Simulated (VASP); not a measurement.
# Al(110): what the settings do to the level below the vacuum

How far does the level below the vacuum of Al(110) depend on the numerical settings, and how far on the functional?

Calculated with VASP 6.6.1; PBEsol; plane waves and PAW (Al), in the first sound run; inputs show where later runs differ.

### Step 1. The structure

The cell holds 7 atoms: 7 Al. Cell: a = 4.050 Å, b = 2.864 Å, c = 26.591 Å, α = 90.0°, β = 90.0°, γ = 90.0°. Vacuum lies along c.

### Step 2. The base run

The base run sets the number that all others are held against.

The input, INCAR:

```
SYSTEM = Al
PREC = Normal
ENCUT = 350
EDIFF = 1E-06
NELM = 120
ISMEAR = 1
SIGMA = 0.1
LREAL = .FALSE.
ALGO = Normal
GGA = PS
NBANDS = 17
LORBIT = 11
LWAVE = .FALSE.
LCHARG = .FALSE.
KPAR = 4
IDIPOL = 3
LDIPOL = .TRUE.
DIPOL = 0.5 0.5 0.5
LVHAR = .TRUE.
LVACPOTAV = .TRUE.
NEDOS = 1500
```

The input, POSCAR:

```
Al
1.0
    4.0500000000      0.0000000000      0.0000000000
    0.0000000000      2.8637824638      0.0000000000
    0.0000000000      0.0000000000     26.5913473914
Al
7
Direct
    0.0000000000      0.0000000000      0.3384559597
    0.5000000000      0.5000000000      0.3923039731
    0.0000000000      0.0000000000      0.4461519866
    0.5000000000      0.5000000000      0.5000000000
    0.0000000000      0.0000000000      0.5538480134
    0.5000000000      0.5000000000      0.6076960269
    0.0000000000      0.0000000000      0.6615440403
```

The input, KPOINTS:

```
Automatic mesh
0
Gamma
6 9 1
0 0 0
```

Potentials, in the order of the species: Al (PBE family, release 64).

Run with:

```sh
$ mpirun -np 4 vasp_std
```

The log of the run:

```text
[banner, memory and clock lines left out]
running    4 mpi-ranks, on    1 nodes
 distrk:  each k-point on    1 cores,    4 groups
 distr:  one band on    1 cores,    1 groups

 POSCAR found type information on POSCAR Al
 POSCAR found :  1 types and       7 ions
|                                                                             |
|               ----> ADVICE to this user running VASP <----                  |
|                                                                             |
|     You enforced a specific xc type in the INCAR file but a different       |
|     [... a line on the potential file left out ...]
|     I HOPE YOU KNOW WHAT YOU ARE DOING!                                     |
|                                                                             |

 LDA part: xc-table for (Slater+PW92), standard interpolation
 POSCAR, INCAR and KPOINTS ok, starting setup
 FFT: planning ... GRIDC
 FFT: planning ... GRID_SOFT
 FFT: planning ... GRID
 WAVECAR not read
 entering main loop
       N       E                     dE             d eps       ncg     rms          rms(c)
DAV:   1     0.493558640864E+02    0.49356E+02   -0.52862E+03   680   0.625E+02
DAV:   2    -0.253089794863E+02   -0.74665E+02   -0.72275E+02   992   0.125E+02
DAV:   3    -0.280296751929E+02   -0.27207E+01   -0.26821E+01   876   0.262E+01
DAV:   4    -0.281320406278E+02   -0.10237E+00   -0.10226E+00  1192   0.595E+00
DAV:   5    -0.281346264156E+02   -0.25858E-02   -0.25857E-02  1138   0.774E-01    0.407E+00
DAV:   6    -0.270874095622E+02    0.10472E+01   -0.47686E+00   728   0.816E+00    0.235E+00
DAV:   7    -0.269424800431E+02    0.14493E+00   -0.84280E-01   814   0.464E+00    0.138E+00
DAV:   8    -0.268619262342E+02    0.80554E-01   -0.30661E-01   833   0.217E+00    0.386E-01
DAV:   9    -0.268607519263E+02    0.11743E-02   -0.24133E-02   827   0.744E-01    0.270E-01
DAV:  10    -0.268607464579E+02    0.54685E-05   -0.34283E-03  1033   0.275E-01    0.178E-01
DAV:  11    -0.268599998948E+02    0.74656E-03   -0.41795E-03   813   0.209E-01    0.602E-02
DAV:  12    -0.268601868320E+02   -0.18694E-03   -0.54548E-04   826   0.113E-01    0.330E-02
DAV:  13    -0.268608946760E+02   -0.70784E-03   -0.70991E-04   743   0.887E-02    0.231E-02
DAV:  14    -0.268614119754E+02   -0.51730E-03   -0.21327E-04   726   0.600E-02    0.141E-02
DAV:  15    -0.268618555667E+02   -0.44359E-03   -0.57437E-05   773   0.391E-02    0.111E-02
DAV:  16    -0.268619622860E+02   -0.10672E-03   -0.16925E-05   828   0.214E-02    0.726E-03
DAV:  17    -0.268620300579E+02   -0.67772E-04   -0.11077E-05   769   0.134E-02    0.155E-03
DAV:  18    -0.268620442658E+02   -0.14208E-04   -0.36124E-06   718   0.641E-03    0.233E-03
DAV:  19    -0.268620625836E+02   -0.18318E-04   -0.15060E-06   622   0.462E-03    0.124E-03
DAV:  20    -0.268620712174E+02   -0.86338E-05   -0.42211E-07   619   0.240E-03    0.160E-03
DAV:  21    -0.268620796313E+02   -0.84139E-05   -0.44748E-07   598   0.212E-03    0.694E-04
DAV:  22    -0.268620835966E+02   -0.39653E-05   -0.16582E-07   548   0.140E-03    0.188E-04
DAV:  23    -0.268620848464E+02   -0.12498E-05   -0.46521E-08   546   0.909E-04    0.261E-04
DAV:  24    -0.268620852579E+02   -0.41152E-06   -0.20511E-08   524   0.642E-04
|                                                                             |
|           W    W    AA    RRRRR   N    N  II  N    N   GGGG   !!!           |
|           W    W   A  A   R    R  NN   N  II  NN   N  G    G  !!!           |
|           W    W  A    A  R    R  N N  N  II  N N  N  G       !!!           |
|           W WW W  AAAAAA  RRRRR   N  N N  II  N  N N  G  GGG   !            |
|           WW  WW  A    A  R   R   N   NN  II  N   NN  G    G                |
|           W    W  A    A  R    R  N    N  II  N    N   GGGG   !!!           |
|                                                                             |
|     Did not find any points to average over, which means that no vacuum     |
|     field-free region was found. Please increase the size of  your cell     |
|     in the dimension of the dipole correction to obtain accurate            |
|     workfunction values.                                                    |
|                                                                             |

   1 F= -.26862085E+02 E0= -.26860776E+02  d E =-.392708E-02
```

The job ended after 24 s (4 MPI ranks of Intel Xeon Platinum 8488C (Sapphire Rapids), shared host; peak memory 0.79 GiB).

The logs omit lines about the potential files and the build; timing stands in the text.

From OUTCAR (step 2):

```text
ion  position               nearest neighbor table
   1  0.000  0.000  0.338-   2 2.86   2 2.86   2 2.86   2 2.86   3 2.86
   2  0.500  0.500  0.392-   1 2.86   1 2.86   1 2.86   1 2.86   4 2.86   3 2.86   3 2.86   3 2.86
                             3 2.86
   3  0.000  0.000  0.446-   5 2.86   4 2.86   4 2.86   4 2.86   4 2.86   1 2.86   2 2.86   2 2.86
                             2 2.86   2 2.86
   4  0.500  0.500  0.500-   3 2.86   5 2.86   3 2.86   5 2.86   3 2.86   5 2.86   3 2.86   5 2.86
                             2 2.86   6 2.86
   5  0.000  0.000  0.554-   3 2.86   4 2.86   4 2.86   4 2.86   4 2.86   7 2.86   6 2.86   6 2.86
                             6 2.86   6 2.86
   6  0.500  0.500  0.608-   7 2.86   7 2.86   7 2.86   7 2.86   4 2.86   5 2.86   5 2.86   5 2.86
                             5 2.86
   7  0.000  0.000  0.662-   6 2.86   6 2.86   6 2.86   6 2.86   5 2.86

  LATTYP: Found a simple orthorhombic cell.
 ALAT       =     2.8637824638
 B/A-ratio  =     1.4142135624
 C/A-ratio  =     9.2853936106

 Subroutine GETGRP returns: Found  8 space group operations
 (whereof  8 operations were pure point group operations)

The static configuration has the point symmetry D_2h.

 Found     20 irreducible k-points:

   k-points           NKPTS =     20   k-points in BZ     NKDIM =     20   number of bands    NBANDS=     17

   dimension x,y,z NGX =    20 NGY =   14 NGZ =  126
   dimension x,y,z NGXF=    40 NGYF=   28 NGZF=  252

   ENCUT  =  350.0 eV  25.72 Ry    5.07 a.u.   6.18  4.37 40.56*2*pi/ulx,y,z

   NELECT =      21.0000    total number of electrons

 k-points in reciprocal lattice and weights: Automatic mesh
   0.00000000  0.00000000  0.00000000       0.019
   0.16666667  0.00000000  0.00000000       0.037
   0.33333333  0.00000000  0.00000000       0.037
   0.50000000  0.00000000  0.00000000       0.019
   0.00000000  0.11111111  0.00000000       0.037
   0.16666667  0.11111111  0.00000000       0.074
   0.33333333  0.11111111  0.00000000       0.074
   0.50000000  0.11111111  0.00000000       0.037
   0.00000000  0.22222222  0.00000000       0.037
[...]
0.33333333  0.44444444  0.00000000       0.074
   0.50000000  0.44444444  0.00000000       0.037

 dipolmoment           0.000000      0.000000     -0.000000 electrons x Angstroem

 average (electrostatic) potential at core
       1 -79.8942       2 -79.7702       3 -79.7251       4 -79.7081       5 -79.7251
       6 -79.7702       7 -79.8942

 E-fermi :   0.4911

 k-point     1 :       0.0000    0.0000    0.0000
  band No.  band energies     occupation
    ...
      7      -1.4500      2.00000
      8      -1.1607      2.00000
      9      -0.7064      2.00000
     10       0.2837      2.01251
     11       0.2949      2.01807
     12       0.6447     -0.05199
     13       2.0034     -0.00000
     14       2.1793     -0.00000
     15       3.0043      0.00000
     16       3.8544      0.00000
    ...

 k-point     2 :       0.1667    0.0000    0.0000
  band No.  band energies     occupation
    ...
      6      -3.3967      2.00000
      7      -3.1533      2.00000
      8      -1.6429      2.00000
      9      -1.3054      2.00000
     10       0.4449      1.69612
     11       0.9254     -0.00000
     12       1.7725     -0.00000
     13       2.6940      0.00000
     14       2.7223      0.00000
     15       3.2495      0.00000
    ...

 k-point     3 :       0.3333    0.0000    0.0000
  band No.  band energies     occupation
    ...
      7      -3.8671      2.00000
      8      -2.6362      2.00000
      9      -2.0003      2.00000
     10      -0.2905      2.00000
     11       0.3402      2.05450
     12       1.9970     -0.00000
     13       2.8506      0.00000
     14       4.0833      0.00000
     15       5.0691      0.00000
     16       5.2144      0.00000
    ...

  Total       -2.5712432     -2.8738449     -2.5427213      0.0000000      0.0000000      0.0000000
  in kB      -13.3572897    -14.9292680    -13.2091221      0.0000000      0.0000000      0.0000000
  external PRESSURE =     -13.8318933 kB  Pullay stress =       0.0000000 kB

  energy-cutoff  :      350.00
  volume of cell :      308.41
      direct lattice vectors                 reciprocal lattice vectors
     4.050000000  0.000000000  0.000000000     0.246913580  0.000000000  0.000000000
     0.000000000  2.863782464  0.000000000     0.000000000  0.349188534  0.000000000
     0.000000000  0.000000000 26.591347391     0.000000000  0.000000000  0.037606218

 POSITION                                       TOTAL-FORCE (eV/Angst)
 -----------------------------------------------------------------------------------
      0.00000      0.00000      9.00000         0.000000      0.000000      0.447422
      2.02500      1.43189     10.43189        -0.000000      0.000000     -0.223904
      0.00000      0.00000     11.86378        -0.000000     -0.000000     -0.021685
      2.02500      1.43189     13.29567        -0.000000      0.000000      0.000000
      0.00000      0.00000     14.72756        -0.000000      0.000000      0.021685
      2.02500      1.43189     16.15946        -0.000000      0.000000      0.223904
      0.00000      0.00000     17.59135         0.000000      0.000000     -0.447422
 -----------------------------------------------------------------------------------
    total drift:                               -0.000000      0.000000     -0.000000

  FREE ENERGIE OF THE ION-ELECTRON SYSTEM (eV)
  ---------------------------------------------------
  free  energy   TOTEN  =       -26.8620852579 eV

  energy  without entropy=      -26.8581581775  energy(sigma->0) =      -26.86077623

 vacuum level on the upper side and lower side of the slab         4.530         4.530

 total charge
# of ion       s       p       d       tot
------------------------------------------
    1        0.477   0.281   0.000   0.758
    2        0.437   0.328   0.000   0.765
    3        0.432   0.339   0.000   0.770
    4        0.432   0.340   0.000   0.771
    5        0.432   0.339   0.000   0.770
    6        0.437   0.328   0.000   0.765
    7        0.477   0.281   0.000   0.758
--------------------------------------------------
tot          3.123   2.235   0.000   5.357

[... 3 further parts left out ...]
```

This run has no spin polarisation. Its electron count is odd, so without a moment it is a metal by construction. The PAW data sets were made with PBE, which is usual practice but a small mismatch for other functionals.

Numbers from this step:

```yaml
electronic_cycles: 24
electrons: 21
free_energy_toten: -26.86 eV
energy_at_zero_smearing: -26.86 eV
fermi_energy: 0.4911 eV
labelled_metallic_from_the_levels_on_this_mesh: yes
dipole_moment: 0, 0, 0 e·Å
vacuum_levels: 4.53, 4.53 eV
work_functions_of_the_upper_and_lower_face: 4.039, 4.039 eV
highest_filled_level_below_the_vacuum: 4.039 eV
```

The planar average of the electrostatic potential oscillates, so the rows of the table below give means over windows of 1.48 Å about each position, cut where the curve ends. Its maxima inside the range that stand out by 2 % of the span (Å: eV): 9.7: -4.88, 11.2: -4.98, 12.6: -4.91, 14.0: -4.91, 15.4: -4.98, 16.9: -4.88. Its minima: 9.1: -10.1, 10.4: -10.5, 11.8: -10.5, 13.3: -10.6, 14.8: -10.5, 16.1: -10.5, 17.5: -10.1.

Zero at the Fermi level. The planar average of the electrostatic potential by height; means over each step:

```csv
height (Å),planar average of the electrostatic potential (eV)
0.74,4.04
2.22,4.04
3.70,4.04
5.18,4.03
6.66,3.87
8.14,-0.987
9.62,-7.78
11.10,-7.93
12.58,-7.91
14.06,-7.91
15.54,-7.92
17.02,-7.74
18.50,-0.577
19.98,3.89
21.46,4.04
22.94,4.04
24.42,4.04
25.90,4.04
```

Density of states in the PAW spheres, an atom over height of the layer and energy from the Fermi level.

Values in states/eV, 22 rows by 7 columns, each cell a mean:
```
0.119 0.092 0.059 0.079 0.059 0.092 0.119
0.164 0.124 0.138 0.115 0.138 0.124 0.164
0.131 0.116 0.078 0.098 0.078 0.116 0.131
0.116 0.080 0.100 0.088 0.100 0.080 0.116
0.100 0.076 0.094 0.086 0.094 0.076 0.100
0.084 0.082 0.086 0.071 0.086 0.082 0.084
0.105 0.115 0.091 0.107 0.091 0.115 0.105
0.139 0.099 0.100 0.107 0.100 0.099 0.139
0.111 0.094 0.097 0.095 0.097 0.094 0.111
0.077 0.069 0.096 0.086 0.096 0.069 0.077
0.082 0.099 0.081 0.077 0.081 0.099 0.082
0.109 0.100 0.065 0.091 0.065 0.100 0.109
0.134 0.099 0.126 0.097 0.126 0.099 0.134
0.041 0.049 0.055 0.067 0.055 0.049 0.041
0.078 0.082 0.103 0.090 0.103 0.082 0.078
0.075 0.076 0.049 0.059 0.049 0.076 0.075
0.089 0.081 0.075 0.060 0.075 0.081 0.089
0.092 0.065 0.071 0.080 0.071 0.065 0.092
0.031 0.069 0.073 0.066 0.073 0.069 0.031
0.060 0.063 0.051 0.083 0.051 0.063 0.060
0.046 0.065 0.048 0.047 0.048 0.065 0.046
0.063 0.074 0.072 0.072 0.072 0.074 0.063
```
Columns: height of the layer (Å) from 9 to 17.6; rows upwards: energy from the Fermi level (eV) from -7.9 to 0.5.

Force by atom:

```csv
atom,x (eV/Å),y (eV/Å),z (eV/Å),size
Al1,0.000,0.000,0.447,0.447
Al2,0.000,0.000,-0.224,0.224
Al3,0.000,0.000,-0.022,0.022
Al4,0.000,0.000,0.000,0.000
Al5,0.000,0.000,0.022,0.022
Al6,0.000,0.000,0.224,0.224
Al7,0.000,0.000,-0.447,0.447
```

The highest filled level lies 4.04 eV below the vacuum at the upper face.

Only the dipole across the slab is computed (IDIPOL = 3); zeros along the plane are no results.

The map of layer states is cut here 0.5 eV above the Fermi level, so it leaves out the states above that.

[end of part 1 of 5]

[Lines on the potential files, build, host, timing and source positions are cut from VASP's logs without a mark.]

[Logs are printed without paths, hosts, clocks, repeated set-up lines and the standing remarks that a program may print on its own settings, such as how far it seeks lower states.]

[Hosts, paths, dates, database ids (printed as entryN), source tags and the programs' standing remarks are cut or masked in the printed files.]

[In band tables of VASP the shares of atoms and orbitals are scaled to a sum of 1 inside the atoms' spheres.]

[Runs that stopped without an error message from VASP are left out.]
